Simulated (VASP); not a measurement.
# YS (Fm-3m) in VASP: relaxation of cell and atoms with r2SCAN

Aim: the relaxation of cell and atoms of YS with r2SCAN.

Program: VASP 6.6.1. These are calculated values, not measurements. Logs are shortened: lines on timing, memory, paths and dates and some standing lists are left out, and cuts for length are marked.

### Step 1. The cell of the first run

Symmetry: Fm-3m, No. 225, cubic system. Conventional cell: a = 5.528 Å, b = 5.528 Å, c = 5.528 Å, α = 90.00°, β = 90.00°, γ = 90.00°. Y (site symmetry m-3m) has 6 S at 2.76 Å within 3.6 Å. Within 3.6 Å of S (site symmetry m-3m) lie 6 Y at 2.76 Å.

### Step 2. Relaxation of cell and atoms, r2SCAN

POSCAR

```
YS
1.0
    0.0000000000      2.7640600749      2.7640600749
    2.7640600749      0.0000000000      2.7640600749
    2.7640600749      2.7640600749      0.0000000000
Y S
1 1
Direct
    0.0000000000      0.0000000000      0.0000000000
    0.5000000000      0.5000000000      0.5000000000
```

INCAR.step1

```
PREC     = Accurate       # precision mode
ENCUT    = 550            # plane-wave cutoff, eV
ISMEAR   = -1             # smearing method
SIGMA    = 0.1            # smearing width, eV
LREAL    = False          # projectors in reciprocal space
LASPH    = True           # aspherical terms in the spheres
NELM     = 120            # most SCF steps
GGA      = PE             # functional
ALGO     = Normal         # electronic algorithm
EDIFF    = 1E-5           # SCF threshold, eV
LWAVE    = True           # write WAVECAR
LCHARG   = False          # write CHGCAR
GGA_COMPAT= False        
IBRION   = 2              # ionic algorithm
ISIF     = 3              # what is computed and relaxed
EDIFFG   = -0.005         # ionic threshold
NELMIN   = 4            
NSW      = 100            # ionic steps
```

INCAR.step2

```
PREC     = Accurate       # precision mode
ENCUT    = 550            # plane-wave cutoff, eV
EDIFF    = 1E-7           # SCF threshold, eV
ISMEAR   = -1             # smearing method
SIGMA    = 0.1            # smearing width, eV
LREAL    = False          # projectors in reciprocal space
LASPH    = True           # aspherical terms in the spheres
NELM     = 120            # most SCF steps
ALGO     = Normal         # electronic algorithm
ISIF     = 3              # what is computed and relaxed
LWAVE    = False          # write WAVECAR
LCHARG   = False          # write CHGCAR
METAGGA  = R2SCAN         # meta-GGA
LMIXTAU  = True         
IBRION   = 2              # ionic algorithm
NSW      = 60             # ionic steps
EDIFFG   = -0.02          # ionic threshold
ISTART   = 1            
GGA_COMPAT= False        
NELMIN   = 4
```

KPOINTS

```
Automatic mesh
0
Gamma
  6 6 6
```

Potentials or basis: VASP PAW PBE potentials, release 64 (Y_sv, S).

Command:

```sh
$ cat potpaw_PBE.64/Y_sv/POTCAR potpaw_PBE.64/S/POTCAR > POTCAR
$ cp INCAR.step1 INCAR
$ mpirun -np 1 vasp_std > vasp.out
$ cp INCAR.step2 INCAR
$ mpirun -np 1 vasp_std > vasp.out
```

OUTCAR:

```text
PREC = Accurate
   ENCUT = 550
   EDIFF = 1E-7
   ISMEAR = -1
   LREAL = False
   LASPH = True
   NELM = 120
   ISIF = 3
   METAGGA = R2SCAN
   IBRION = 2
   NSW = 60
   EDIFFG = -0.02
   ISTART = 1
   NELMIN = 4

 ion  position               nearest neighbor table
   1  0.000  0.000  0.000-   2 2.76   2 2.76   2 2.76   2 2.76   2 2.76   2 2.76
   2  0.500  0.500  0.500-   1 2.76   1 2.76   1 2.76   1 2.76   1 2.76   1 2.76

  LATTYP: Found a face centered cubic cell.
 ALAT       =     5.5281201498

  Lattice vectors:

 A1 = (   0.0000000000,   2.7640600749,   2.7640600749)
 A2 = (   2.7640600749,   0.0000000000,   2.7640600749)
 A3 = (   2.7640600749,   2.7640600749,   0.0000000000)

Analysis of symmetry for initial positions (statically):
=====================================================================
 Subroutine PRICEL returns:
 Original cell was already a primitive cell.

 Routine SETGRP: Setting up the symmetry group for a
 face centered cubic supercell.

 Subroutine GETGRP returns: Found 48 space group operations
 (whereof 48 operations were pure point group operations)
 out of a pool of 48 trial point group operations.

The static configuration has the point symmetry O_h .

Analysis of symmetry for dynamics (positions and initial velocities):
=====================================================================
 Subroutine PRICEL returns:
 Original cell was already a primitive cell.

 Routine SETGRP: Setting up the symmetry group for a
 face centered cubic supercell.

 Subroutine GETGRP returns: Found 48 space group operations
 (whereof 48 operations were pure point group operations)
 out of a pool of 48 trial point group operations.

The dynamic configuration has the point symmetry O_h .

 Subroutine INISYM returns: Found 48 space group operations
 (whereof 48 operations are pure point group operations),
 and found     1 'primitive' translations

----------------------------------------------------------------------------------------

                                     Primitive cell

  volume of cell :      42.2350

  direct lattice vectors                    reciprocal lattice vectors
     0.000000000  2.764060075  2.764060075    -0.180893319  0.180893319  0.180893319
     2.764060075  0.000000000  2.764060075     0.180893319 -0.180893319  0.180893319
     2.764060075  2.764060075  0.000000000     0.180893319  0.180893319 -0.180893319

  length of vectors
     3.908971245  3.908971245  3.908971245     0.313316419  0.313316419  0.313316419

  position of ions in fractional coordinates (direct lattice)
     0.000000000  0.000000000  0.000000000
     0.500000000  0.500000000  0.500000000

  ion indices of the primitive-cell ions
[... 64 lines left out ...]
   ENCUT  =  550.0 eV  40.42 Ry    6.36 a.u.   7.47  7.47  7.47*2*pi/ulx,y,z
   NELM   =    120;   NELMIN=  4; NELMDL=  0     # of ELM steps
   EDIFF  = 0.1E-06   stopping-criterion for ELM
   LREAL  =      F    real-space projection
   EDIFFG = -.2E-01   stopping-criterion for IOM
   NSW    =     60    number of steps for IOM
   IBRION =      2    ionic relax: 0-MD 1-quasi-New 2-CG
   NFREE  =      1    steps in history (QN), initial steepest desc. (CG)
   ISIF   =      3    stress and relaxation
   ISYM   =      2    0-nonsym 1-usesym 2-fastsym
   POTIM  = 0.5000    time-step for ionic-motion
   TEBEG  =    0.0;   TEEND  =   0.0 temperature during run
   PSTRESS=    0.0 pullay stress
   NELECT =      17.0000    total number of electrons
   NUPDOWN=      -1.0000    fix difference up-down
   EMIN   =  10.00;   EMAX   =-10.00  energy-range for DOS
   EFERMI =   0.00;   METHOD = LEGACY
   ISMEAR =    -1;   SIGMA  =   0.10  broadening in eV -4-tet -1-fermi 0-gaus
   EFERMI_NEDOS =   21; number of points for ismear=-14 and -15
   IALGO  =     38    algorithm
   IMIX   =      4    mixing-type and parameters
     AMIX     =   0.40;   BMIX     =  1.00
     AMIX_MAG =   1.60;   BMIX_MAG =  1.00
  volume/ion in A,a.u.               =      21.12       142.51
  Fermi-wavevector in a.u.,A,eV,Ry     =   1.208742  2.284191 19.878895  1.461058
  Thomas-Fermi vector in A             =   2.344341
   LORBIT       =      0    0 simple, 1 ext, 2 COOP (PROOUT), +10 PAW based schemes
   METAGGA = R2SCAN    functional components
   LHFCALC =     F    Hartree Fock is set to
   AEXX    =    0.0000 exact exchange contribution
   IVDW    =     0    specifies the selected vdW correction
   LEPSILON=     F    determine dielectric tensor
   LRPA    =     F    only Hartree local field effects (RPA)
 conjugate gradient relaxation of ions
 non-spin polarized calculation
  energy-cutoff  :      550.00
  volume of cell :       42.23
 maximum number of plane-waves:      1258
 NGX is ok and might be reduce to    30
   NGX = 15   NGY = 15   NGZ = 15

--------------------------------------- Ionic step        1  -------------------------------------------

 number of electron      16.9999999 magnetization

 Free energy of the ion-electron system (eV)
  ---------------------------------------------------
  ext. energy  EPLUGINS =         0.00000000
  ---------------------------------------------------
  free energy    TOTEN  =       -32.87250911 eV

  energy without entropy =      -32.85588755  energy(sigma->0) =      -32.86419833

------------------------ aborting loop because EDIFF is reached ----------------------------------------

  FORCE on cell =-STRESS in cart. coord.  units (eV):
  Direction    XX          YY          ZZ          XY          YZ          ZX
  --------------------------------------------------------------------------------------
  -------------------------------------------------------------------------------------
  Total       -0.0671248     -0.0671248     -0.0671248      0.0000000      0.0000000     -0.0000000
  in kB       -2.5463680     -2.5463680     -2.5463680      0.0000000      0.0000000     -0.0000000
  external PRESSURE =      -2.5463680 kB  Pullay stress =       0.0000000 kB
[... 59 lines left out ...]
--------------------------------------- Ionic step        3  -------------------------------------------

 number of electron      16.9999999 magnetization

 Free energy of the ion-electron system (eV)
  ---------------------------------------------------
  ext. energy  EPLUGINS =         0.00000000
  ---------------------------------------------------
  free energy    TOTEN  =       -32.87259970 eV

  energy without entropy =      -32.85604973  energy(sigma->0) =      -32.86432472

 E-fermi :   7.0755     XC(G=0): -10.9660

 val. band max:        7.0585614966   @ k =   0.1667   0.0000   0.0000
 cond. band min:       7.3324624842   @ k =   0.1667   0.0000   0.0000
 fundamental gap:      0.2739009875
 Fermi energy:         7.0754677708

 k-point     1 :       0.0000    0.0000    0.0000
  band No.  band energies     occupation
      1     -38.2021      2.00000
      2     -17.4795      2.00000
      3     -17.4795      2.00000
      4     -17.4795      2.00000
      5      -9.0448      2.00000
      6       3.0472      2.00000
      7       3.0472      2.00000
      8       3.0472      2.00000
      9       6.8051      1.87452
     10       6.8051      1.87452
     11       6.8051      1.87452
     12       7.6631      0.00559
[... 252 lines left out ...]
  FREE ENERGIE OF THE ION-ELECTRON SYSTEM (eV)
  ---------------------------------------------------
  free  energy   TOTEN  =       -32.8725997042 eV

  energy  without entropy=      -32.8560497258  energy(sigma->0) =      -32.86432472

 reached required accuracy - stopping structural energy minimisation
```

It took 4.3 min on 1 thread of Intel Xeon (Emerald Rapids), shared host; peak memory 0.19 GiB.

Results:

```
Free energy                           : -32.8726 eV
Relaxed volume                        : 21.06 Å³/atom
Relaxed cell                          : a = 3.906 Å, b = 3.906 Å, c = 3.906 Å, α = 60.00°, β = 60.00°, γ = 60.00°
Space group after relaxing (to 0.1 Å) : Fm-3m (No. 225)
Energy gained by relaxing             : 0.0 meV/atom
Ionic steps                           : 3
Pressure after relaxing               : 0.0 GPa
Band gap on the k mesh                : zero (an odd number of electrons rules out a gap without spin polarisation)
```

Final structure:
```cif
data_structure
_symmetry_space_group_name_H-M 'P 1'
_symmetry_Int_Tables_number 1
_cell_length_a 3.9055
_cell_length_b 3.9055
_cell_length_c 3.9055
_cell_angle_alpha 60.000
_cell_angle_beta 60.000
_cell_angle_gamma 60.000
_cell_volume 42.12
loop_
_atom_site_label
_atom_site_type_symbol
_atom_site_fract_x
_atom_site_fract_y
_atom_site_fract_z
_atom_site_occupancy
Y1 Y 0.00000 0.00000 0.00000 1
S1 S 0.50000 0.50000 0.50000 1
```

Caveat: the PAW data sets were made with another functional, which shifts forces and pressure a little; an odd number of electrons without spin polarisation forces a metal; a magnetic or distorted state may lie lower.

The gap in the log of VASP goes by the Fermi energy; the results here count the filled bands.